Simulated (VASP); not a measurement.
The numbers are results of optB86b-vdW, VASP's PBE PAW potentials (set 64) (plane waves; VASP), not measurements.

A VASP calculation is set up with these files.

KPOINTS:
```
k-points along high-symmetry lines
15
Line-mode
Reciprocal
  0.000000   0.000000   0.000000 ! GAMMA
  0.000000   0.500000   0.000000 ! X

  0.000000   0.500000   0.000000 ! X
  0.500000   0.500000   0.000000 ! M

  0.500000   0.500000   0.000000 ! M
  0.000000   0.000000   0.000000 ! GAMMA

  0.000000   0.000000   0.000000 ! GAMMA
  0.500000   0.500000   0.500000 ! R

  0.500000   0.500000   0.500000 ! R
  0.000000   0.500000   0.000000 ! X

  0.500000   0.500000   0.500000 ! R
  0.500000   0.500000   0.000000 ! M
```

POSCAR:
```
Al3Sc
1
    4.0895412154     0.0000000000    -0.0000000000
   -0.0000000000     4.0895412154     0.0000000000
    0.0000000000    -0.0000000000     4.0895412154
Sc Al
1 3
Direct
  0.0000000000   0.0000000000   0.0000000000
  0.0000000000   0.5000000000   0.5000000000
  0.5000000000   0.0000000000   0.5000000000
  0.5000000000   0.5000000000   0.0000000000
```

**INCAR**
```
# general
SYSTEM  =Al3Sc
PREC    =Accurate
ENCUT   =520   # plane-wave cut-off (eV)
LREAL   =F
LASPH   =T   # aspherical one-centre terms
ICHARG  =11   # fixed density

# electronic loop
EDIFF   =1E-7
NELM    =100   # most electronic steps
ALGO    =Normal
LMAXMIX =4

# smearing
ISMEAR  =0   # Gaussian
SIGMA   =0.05

# functional
GGA     =MK
LUSE_VDW=T
AGGAC   =0.0
PARAM1  =0.1234
PARAM2  =1.0

# output
LWAVE   =F
LCHARG  =F
LORBIT  =11   # lm-projected
```

POTCAR, in this order: Sc_sv Al (PBE.64 set). Program: vasp_std. Read from the step before: CHGCAR.

Output

### OSZICAR
```
       N       E                     dE             d eps       ncg     rms          rms(c)
DAV:   1     0.122211671161E+03    0.12221E+03   -0.86242E+03  2528   0.131E+03
DAV:   2    -0.586988533184E+01   -0.12808E+03   -0.12600E+03  2526   0.359E+02
DAV:   3    -0.131820421349E+02   -0.73122E+01   -0.70100E+01  3918   0.738E+01
DAV:   4    -0.133223465425E+02   -0.14030E+00   -0.13999E+00  3554   0.101E+01
DAV:   5    -0.133259463931E+02   -0.35999E-02   -0.35990E-02  3542   0.156E+00
DAV:   6    -0.133260101034E+02   -0.63710E-04   -0.63707E-04  3646   0.282E-01
DAV:   7    -0.133260117565E+02   -0.16532E-05   -0.16525E-05  3650   0.399E-02
DAV:   8    -0.133260117825E+02   -0.25934E-07   -0.26074E-07  2764   0.512E-03
   1 F= -.13326012E+02 E0= -.13325396E+02  d E =-.123214E-02
```

OUTCAR:
```
 val. band max:        7.0207727996   @ k =   0.1429   0.1429   0.0000

 cond. band min:       7.0575324873   @ k =   0.3214   0.3214   0.0000



 k-point     1 :       0.0000    0.0000    0.0000
  band No.  band energies     occupation
      1     -41.6314      2.00000
      2     -20.4325      2.00000
      3     -20.4325      2.00000
      4     -20.4325      2.00000
      5      -2.7887      2.00000
      6       4.6121      2.00000
      7       4.6121      2.00000
      8       5.4003      2.00000
      9       5.4003      2.00000
     10       5.4003      2.00000
     11       8.5054      0.00000
     12       8.5054      0.00000
     13       8.5054      0.00000
     14       8.5540      0.00000

 k-point     2 :       0.0000    0.0357    0.0000
  band No.  band energies     occupation
      1     -41.6314      2.00000
      2     -20.4329      2.00000
      3     -20.4325      2.00000
      4     -20.4325      2.00000
      5      -2.7770      2.00000
      6       4.4593      2.00000
      7       4.6214      2.00000
      8       5.4018      2.00000
      9       5.4018      2.00000
     10       5.5199      2.00000
     11       8.4979      0.00000
     12       8.4979      0.00000
     13       8.5091      0.00000
     14       8.6058      0.00000

 k-point     3 :       0.0000    0.0714    0.0000
  band No.  band energies     occupation
      1     -41.6314      2.00000
      2     -20.4341      2.00000
      3     -20.4324      2.00000
      4     -20.4324      2.00000
      5      -2.7417      2.00000
      6       4.1345      2.00000
      7       4.6493      2.00000
      8       5.4062      2.00000
      9       5.4062      2.00000
     10       5.7499      2.00000
     11       8.4767      0.00000
     12       8.4767      0.00000
     13       8.5202      0.00000
     14       8.7546      0.00000

 k-point     4 :       0.0000    0.1071    0.0000
  band No.  band energies     occupation
      1     -41.6313      2.00000
...
```

The density is held fixed in this step, so its total energy and stress have no physical meaning.

The compound is Al3Sc in the L1_2 structure, a metal: the "val. band max" and "cond. band min" in the output are only the sampled levels just below and above the Fermi level, and the space between them is no band gap. It was relaxed first.
